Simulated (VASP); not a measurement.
Here is the system:

```xyz
2
Lattice="0.0000 3.5169 3.5169 3.5169 0.0000 3.5169 3.5169 3.5169 0.0000" Properties=species:S:1:pos:R:3 pbc="T T T"
K      0.0000     0.0000     0.0000
I      3.5169     3.5169     3.5169
```

Method: rev-vdW-DF2, VASP's PBE PAW potentials (set 64) (plane waves; VASP). Numerical set-up: 520 eV cut-off, 7×7×7 Γ-centred mesh, tetrahedra with Blöchl corrections, potentials K_sv I.

Unless said otherwise, spin-orbit coupling is left out, though it shifts the bands of the heavy elements here.

Q: Tabulate the total density of states (states/eV per cell) against energy (eV; zero at the valence-band maximum or, without a gap, the Fermi level). Give the values at single, widely spaced energies, not averages over intervals.

A: 
```
E (eV) | DOS (states/eV)
    -9.96 |  0.00
    -9.24 |  0.00
    -8.52 |  0.00
    -7.80 |  0.00
    -7.08 |  0.00
    -6.36 |  0.00
    -5.64 |  0.00
    -4.92 |  0.00
    -4.20 |  0.00
    -3.48 |  0.00
    -2.76 |  0.00
    -2.04 |  0.00
    -1.32 | #### 0.53
    -0.60 | ############################## 3.87
     0.12 |  0.00
     0.84 |  0.00
     1.56 |  0.00
     2.28 |  0.00
     3.00 |  0.00
     3.72 |  0.00
     4.44 | # 0.13
     5.16 | ######### 1.14
     5.88 | ######################## 3.11
     6.60 | ################ 2.08
     7.32 | ######################### 3.27
```
These points are too sparse for the narrow valence band: they miss structure between them, and summing them doesn't give the six electrons of the filled I 5p band.

Within 2 eV below the valence-band maximum the largest weight inside VASP's projection spheres is I p.

The compound is KI in the rock salt structure. It was relaxed first.
